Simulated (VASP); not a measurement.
# YSc (Pm-3m) in VASP: further runs

YSc is run at these levels: PBEsol; tasks: relaxation of cell and atoms.

All numbers are computed with VASP 6.6.1; they aren't measurements. Logs are shortened: lines on timing, memory, paths and dates and some standing lists are left out, and cuts for length are marked.

**1. The cell of the first run**

Symmetry: Pm-3m, No. 221, cubic system. Conventional cell: a = 3.795 Å, b = 3.795 Å, c = 3.795 Å, α = 90.00°, β = 90.00°, γ = 90.00°. Sc (site symmetry m-3m) has 8 Y at 3.29 Å and 6 Sc at 3.80 Å within 4.3 Å. Within 4.3 Å of Y (site symmetry m-3m) lie 8 Sc at 3.29 Å and 6 Y at 3.80 Å.

**2. Relaxation of cell and atoms, PBEsol**

Contents of INCAR:

```
ALGO = Normal
EDIFF = 1E-6
EDIFFG = -0.03
ENCUT = 600
GGA = PS
IBRION = 2
ISIF = 3
ISMEAR = -1
LASPH = T
LCHARG = F
LREAL = F
LWAVE = F
NELM = 60
NSW = 80
PREC = Accurate
SIGMA = 0.05
```

Contents of KPOINTS:

```
k-points
0
Gamma
  7 7 7
```

Contents of POSCAR:

```
YSc
1.0
    3.7953352271      0.0000000000      0.0000000000
    0.0000000000      3.7953352271      0.0000000000
    0.0000000000      0.0000000000      3.7953352271
Sc Y
1 1
Direct
    0.0000000000      0.0000000000      0.0000000000
    0.5000000000      0.5000000000      0.5000000000
```

Potentials or basis: VASP PAW PBE potentials, release 64 (Sc_sv, Y_sv).

Started as:

```sh
> cat potpaw_PBE.64/Sc_sv/POTCAR potpaw_PBE.64/Y_sv/POTCAR > POTCAR
> mpirun -np 1 vasp_std > vasp.out
```

OUTCAR:

```text
EDIFF = 1E-6
   EDIFFG = -0.03
   ENCUT = 600
   GGA = PS
   IBRION = 2
   ISIF = 3
   ISMEAR = -1
   LASPH = T
   LREAL = F
   NELM = 60
   NSW = 80
   PREC = Accurate

 ion  position               nearest neighbor table
   1  0.000  0.000  0.000-   2 3.29   2 3.29   2 3.29   2 3.29   2 3.29   2 3.29   2 3.29   2 3.29

   2  0.500  0.500  0.500-   1 3.29   1 3.29   1 3.29   1 3.29   1 3.29   1 3.29   1 3.29   1 3.29

  LATTYP: Found a simple cubic cell.
 ALAT       =     3.7953352271

  Lattice vectors:

 A1 = (   3.7953352271,   0.0000000000,   0.0000000000)
 A2 = (   0.0000000000,   3.7953352271,   0.0000000000)
 A3 = (   0.0000000000,   0.0000000000,   3.7953352271)

Analysis of symmetry for initial positions (statically):
=====================================================================
 Subroutine PRICEL returns:
 Original cell was already a primitive cell.

 Routine SETGRP: Setting up the symmetry group for a
 simple cubic supercell.

 Subroutine GETGRP returns: Found 48 space group operations
 (whereof 48 operations were pure point group operations)
 out of a pool of 48 trial point group operations.

The static configuration has the point symmetry O_h .

Analysis of symmetry for dynamics (positions and initial velocities):
=====================================================================
 Subroutine PRICEL returns:
 Original cell was already a primitive cell.

 Routine SETGRP: Setting up the symmetry group for a
 simple cubic supercell.

 Subroutine GETGRP returns: Found 48 space group operations
 (whereof 48 operations were pure point group operations)
 out of a pool of 48 trial point group operations.

The dynamic configuration has the point symmetry O_h .

 Subroutine INISYM returns: Found 48 space group operations
 (whereof 48 operations are pure point group operations),
 and found     1 'primitive' translations

----------------------------------------------------------------------------------------

                                     Primitive cell

  volume of cell :      54.6702

  direct lattice vectors                    reciprocal lattice vectors
     3.795335227  0.000000000  0.000000000     0.263481337  0.000000000  0.000000000
     0.000000000  3.795335227  0.000000000     0.000000000  0.263481337  0.000000000
     0.000000000  0.000000000  3.795335227     0.000000000  0.000000000  0.263481337

  length of vectors
[... 142 lines left out ...]
     3.795335227  0.000000000  0.000000000     0.263481337  0.000000000  0.000000000
     0.000000000  3.795335227  0.000000000     0.000000000  0.263481337  0.000000000
     0.000000000  0.000000000  3.795335227     0.000000000  0.000000000  0.263481337

 POSITION                                       TOTAL-FORCE (eV/Angst)
 -----------------------------------------------------------------------------------
      0.00000      0.00000      0.00000         0.000000      0.000000      0.000000
      1.89767      1.89767      1.89767         0.000000      0.000000      0.000000
 -----------------------------------------------------------------------------------
    total drift:                                0.000000      0.000000     -0.000000

  FREE ENERGIE OF THE ION-ELECTRON SYSTEM (eV)
  ---------------------------------------------------
  free  energy   TOTEN  =       -13.2430690570 eV

  energy  without entropy=      -13.2117885922  energy(sigma->0) =      -13.22742882

--------------------------------------- Ionic step        2  -------------------------------------------

 number of electron      22.0000008 magnetization

 Free energy of the ion-electron system (eV)
  ---------------------------------------------------
  ext. energy  EPLUGINS =         0.00000000
  ---------------------------------------------------
  free energy    TOTEN  =       -13.24354688 eV

  energy without entropy =      -13.21296415  energy(sigma->0) =      -13.22825552

 E-fermi :   3.5999     XC(G=0):  -9.9773

 val. band max:        3.5819550605   @ k =   0.4286   0.2857   0.2857
 cond. band min:       3.6584326642   @ k =   0.4286   0.4286   0.1429
 fundamental gap:      0.0764776037
 Fermi energy:         3.5999286085

 k-point     1 :       0.0000    0.0000    0.0000
  band No.  band energies     occupation
      1     -45.9038      2.00000
      2     -38.6617      2.00000
      3     -24.6074      2.00000
      4     -24.6074      2.00000
      5     -24.6074      2.00000
      6     -18.6148      2.00000
      7     -18.6148      2.00000
      8     -18.6148      2.00000
      9      -1.4933      2.00000
     10       2.1257      2.00000
     11       2.1257      2.00000
     12       5.0678      0.00000
     13       5.0678      0.00000
     14       5.0678      0.00000
[... 329 lines left out ...]
      2     -38.6298      2.00000
      3     -24.6437      2.00000
      4     -24.6427      2.00000
      5     -24.6427      2.00000
      6     -18.7700      2.00000
      7     -18.7700      2.00000
      8     -18.7681      2.00000
      9       2.8133      2.00000
     10       3.0651      1.99995
     11       3.0651      1.99995
     12       3.5125      1.70343
     13       3.7352      0.12531
     14       3.7352      0.12531
     15       6.4904      0.00000

------------------------ aborting loop because EDIFF is reached ----------------------------------------

  FORCE on cell =-STRESS in cart. coord.  units (eV):
  Direction    XX          YY          ZZ          XY          YZ          ZX
  --------------------------------------------------------------------------------------
  -------------------------------------------------------------------------------------
  Total        0.0219246      0.0219246      0.0219246      0.0000000      0.0000000      0.0000000
  in kB        0.6485523      0.6485523      0.6485523      0.0000000      0.0000000      0.0000000
  external PRESSURE =       0.6485523 kB  Pullay stress =       0.0000000 kB

 VOLUME and BASIS-vectors are now :
 -----------------------------------------------------------------------------
  energy-cutoff  :      600.00
  volume of cell :       54.16
      direct lattice vectors                 reciprocal lattice vectors
     3.783546858  0.000000000  0.000000000     0.264302264  0.000000000  0.000000000
     0.000000000  3.783546858  0.000000000     0.000000000  0.264302264  0.000000000
     0.000000000  0.000000000  3.783546858     0.000000000  0.000000000  0.264302264

 POSITION                                       TOTAL-FORCE (eV/Angst)
 -----------------------------------------------------------------------------------
      0.00000      0.00000      0.00000         0.000000      0.000000      0.000000
      1.89177      1.89177      1.89177         0.000000      0.000000      0.000000
 -----------------------------------------------------------------------------------
    total drift:                                0.000000      0.000000     -0.000000

  FREE ENERGIE OF THE ION-ELECTRON SYSTEM (eV)
  ---------------------------------------------------
  free  energy   TOTEN  =       -13.2435468802 eV

  energy  without entropy=      -13.2129641516  energy(sigma->0) =      -13.22825552

 reached required accuracy - stopping structural energy minimisation
```

It took 1.7 min on 1 thread of Intel Xeon 8259CL, shared host; peak memory 0.2 GiB.

Results:

| Quantity | Value |
| --- | --- |
| Free energy | -13.2435 eV |
| Relaxed volume | 27.08 Å³/atom |
| Relaxed cell | a = 3.784 Å, b = 3.784 Å, c = 3.784 Å, α = 90.00°, β = 90.00°, γ = 90.00° |
| Space group after relaxing (to 0.05 Å) | Pm-3m (No. 221) |
| Energy gained by relaxing | 0.2 meV/atom |
| Ionic steps | 2 |
| Pressure after relaxing | 0.1 GPa |
| Band gap on the k mesh | zero (band 11 reaches 3.82 eV, above the bottom of band 12 at 3.32 eV) |

Step by step:
```csv
step,energy change (eV),largest force (eV/Å),pressure (GPa),volume (Å³)
1,0.0000,0.0000,-0.38,54.67
2,-0.0005,0.0000,0.06,54.16
```

Final structure:
```
CELL_PARAMETERS angstrom
3.78355 0.00000 0.00000
0.00000 3.78355 0.00000
0.00000 0.00000 3.78355
ATOMIC_POSITIONS crystal
Sc 0.00000 0.00000 0.00000
Y 0.50000 0.50000 0.50000
```

Levels at points of the mesh, in eV from the Fermi level:
| k point | band 8 | band 9 | band 10 | band 11 | band 12 | band 13 | band 14 | band 15 |
| --- | --- | --- | --- | --- | --- | --- | --- | --- |
| (0.00, 0.00, 0.00) | -22.21 | -5.09 | -1.47 | -1.47 | 1.47 | 1.47 | 1.47 | 3.25 |

Caveat: the PAW data sets were made with another functional, which shifts forces and pressure a little.

**3. Relaxation of cell and atoms, PBEsol**

This run uses another cell than the first one, of 29.66 Å³/atom, 1.085 times its volume.

Contents of INCAR:

```
SYSTEM = YSc
ALGO     = Normal         ! electronic algorithm
EDIFF    = 1E-6           ! SCF threshold, eV
EDIFFG   = -0.03          ! ionic threshold
ENCUT    = 600            ! plane-wave cutoff, eV
GGA      = PS             ! functional
IBRION   = 2              ! ionic algorithm
ISIF     = 3              ! what is computed and relaxed
ISMEAR   = -1             ! smearing method
LASPH    = .True.         ! aspherical terms in the spheres
LCHARG   = .False.        ! write CHGCAR
LREAL    = .False.        ! projectors in reciprocal space
LWAVE    = .False.        ! write WAVECAR
NELM     = 80             ! most SCF steps
NSW      = 80             ! ionic steps
PREC     = Accurate       ! precision mode
SIGMA    = 0.05           ! smearing width, eV
```

Contents of KPOINTS:

```
k-points
0
Gamma
  6 6 6
  0 0 0
```

Contents of POSCAR:

```
YSc
1.0
    3.9000000000      0.0000000000      0.0000000000
    0.0000000000      3.9000000000      0.0000000000
    0.0000000000      0.0000000000      3.9000000000
Sc Y
1 1
Direct
    0.0000000000      0.0000000000      0.0000000000
    0.5000000000      0.5000000000      0.5000000000
```

Potentials or basis: VASP PAW PBE potentials, release 64 (Sc_sv, Y_sv).

Started as:

```sh
> cat potpaw_PBE.64/Sc_sv/POTCAR potpaw_PBE.64/Y_sv/POTCAR > POTCAR
> mpirun -np 1 vasp_std > vasp.out
```

Run time: 2.1 min. Hardware: 1 thread of Intel Xeon 8259CL, shared host; peak memory 0.21 GiB.

It converged, with:

```yaml
Free_energy: -13.2443 eV
Relaxed_volume: 27.29 Å³/atom
Relaxed_cell: a = 3.793 Å, b = 3.793 Å, c = 3.793 Å, α = 90.00°, β = 90.00°, γ = 90.00°
Space_group_after_relaxing_to_0.05_Å: Pm-3m (No. 221)
Energy_gained_by_relaxing: 26.9 meV/atom
Ionic_steps: 3
Pressure_after_relaxing: 0.0 GPa
Band_gap_on_the_k_mesh: zero (band 11 reaches 3.92 eV, above the bottom of band 12 at 3.16 eV)
```

Step by step:
```
step  energy change (eV)  largest force (eV/Å)  pressure (GPa)  volume (Å³)
   1              0.0000                0.0000           -3.46        59.32
   2             -0.0528                0.0000            0.53        53.99
   3             -0.0538                0.0000            0.01        54.58
```

Final structure:
```
Sc Y
1.0
     3.79329    0.00000    0.00000
     0.00000    3.79329    0.00000
     0.00000    0.00000    3.79329
Sc Y
1 1
Direct
  0.00000 0.00000 0.00000
  0.50000 0.50000 0.50000
```

Levels at points of the mesh, in eV from the Fermi level:
| k point | band 7 | band 8 | band 9 | band 10 | band 11 | band 12 | band 13 | band 14 | band 15 |
| --- | --- | --- | --- | --- | --- | --- | --- | --- | --- |
| (0.00, 0.00, 0.00) | -22.25 | -22.25 | -5.10 | -1.48 | -1.48 | 1.43 | 1.43 | 1.43 | 3.20 |
| (0.50, 0.00, 0.00) | -22.24 | -22.24 | -2.49 | -2.11 | 0.31 | 0.54 | 1.39 | 1.39 | 1.96 |
| (0.50, 0.50, 0.00) | -22.41 | -22.22 | -2.21 | -1.80 | 0.14 | 0.14 | 0.77 | 0.77 | 2.67 |
| (0.50, 0.50, 0.50) | -22.41 | -22.41 | -0.60 | -0.60 | -0.60 | 0.10 | 0.10 | 0.10 | 2.81 |

Caveat: the PAW data sets were made with another functional, which shifts forces and pressure a little.
